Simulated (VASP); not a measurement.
Output of a VASP run:

File OSZICAR:
```
       N       E                     dE             d eps       ncg     rms          rms(c)
DAV:   1     0.964943567208E+02    0.96494E+02   -0.76748E+03  2696   0.101E+03
DAV:   2    -0.101677609352E+01   -0.97511E+02   -0.92762E+02  3035   0.260E+02
DAV:   3    -0.496662390510E+01   -0.39498E+01   -0.39378E+01  3100   0.541E+01
DAV:   4    -0.499715804872E+01   -0.30534E-01   -0.30529E-01  3005   0.490E+00
DAV:   5    -0.499763025347E+01   -0.47220E-03   -0.47220E-03  3150   0.597E-01    0.964E+00
DAV:   6    -0.455362924308E+01    0.44400E+00   -0.94575E-01  3885   0.150E+01    0.744E+00
DAV:   7    -0.454789459400E+01    0.57346E-02   -0.17889E-01  2690   0.347E+00    0.352E+00
DAV:   8    -0.454605884758E+01    0.18357E-02   -0.19877E-02  2980   0.206E+00    0.281E-01
DAV:   9    -0.454566576360E+01    0.39308E-03   -0.31917E-03  3100   0.946E-01    0.944E-02
DAV:  10    -0.454569228939E+01   -0.26526E-04   -0.28358E-04  2775   0.214E-01    0.731E-02
DAV:  11    -0.454569650258E+01   -0.42132E-05   -0.22386E-05  3035   0.386E-02    0.779E-02
DAV:  12    -0.454569721341E+01   -0.71083E-06   -0.42944E-07  1745   0.528E-03
   1 F= -.45456972E+01 E0= -.45456474E+01  d E =-.996659E-04
```

### OUTCAR
```
------------------------ aborting loop because EDIFF is reached ----------------------------------------
  FORCE on cell =-STRESS in cart. coord.  units (eV):
  Direction    XX          YY          ZZ          XY          YZ          ZX
  --------------------------------------------------------------------------------------
  Total        0.4066508      0.3250423      0.3120432      0.0000000     -0.2175918      0.0000000
  in kB       12.2675826      9.8056717      9.4135223      0.0000000     -6.5641712      0.0000000
  external PRESSURE =      10.4955922 kB  Pullay stress =       0.0000000 kB
  volume of cell :       53.11
      direct lattice vectors                 reciprocal lattice vectors
     0.000000000  3.004742000  3.011951000    -0.170404838  0.166403638  0.166005357
     2.934189000  0.000000000  3.011951000     0.170404838 -0.166403638  0.166005357
     2.934189000  3.004742000  0.000000000     0.170404838  0.166403638 -0.166005357
  FREE ENERGIE OF THE ION-ELECTRON SYSTEM (eV)
  ---------------------------------------------------
  free  energy   TOTEN  =        -4.5456972134 eV

  energy  without entropy=       -4.5455975476  energy(sigma->0) =       -4.54564738
```
(Selected blocks of OUTCAR.)

### POSCAR
```
HgS
1
    0.0000000000     3.0047420000     3.0119510000
    2.9341890000     0.0000000000     3.0119510000
    2.9341890000     3.0047420000     0.0000000000
Hg S
1 1
Direct
  0.0000000000   0.0000000000   0.0000000000
  0.2397820000   0.2602180000   0.2602180000
```

Write an INCAR and KPOINTS that could have produced this output.

Several could match; the one computed here: the input of the run itself, PBE GGA, plane waves, VASP's PBE PAW potentials (set 64).

INCAR:
```
# general
SYSTEM   =  HgS
PREC     =  Accurate
ENCUT    =  400   # plane-wave cut-off (eV)
LREAL    =  .False.
LASPH    =  .True.

# electronic loop
EDIFF    =  1E-6   # SCF stop (eV)
NELM     =  100   # most electronic steps
ALGO     =  Normal
LMAXMIX  =  6   # l cut-off of mixed one-centre charges

# smearing
ISMEAR   =  0   # Gaussian
SIGMA    =  0.05

# functional
GGA      =  PE

# ions
ISIF     =  2   # forces and stress, cell fixed

# output
LWAVE    =  .False.
LCHARG   =  .False.
```

### KPOINTS
```
Automatic mesh
0
Gamma
7 7 7
0 0 0
```

POTCAR, in this order: Hg S (PBE.64 set). Program: vasp_std.

The compound is HgS in the zinc blende structure, metacinnabar; cinnabar is the stable form. The cell was not relaxed at this level, atoms are displaced from their ideal sites.
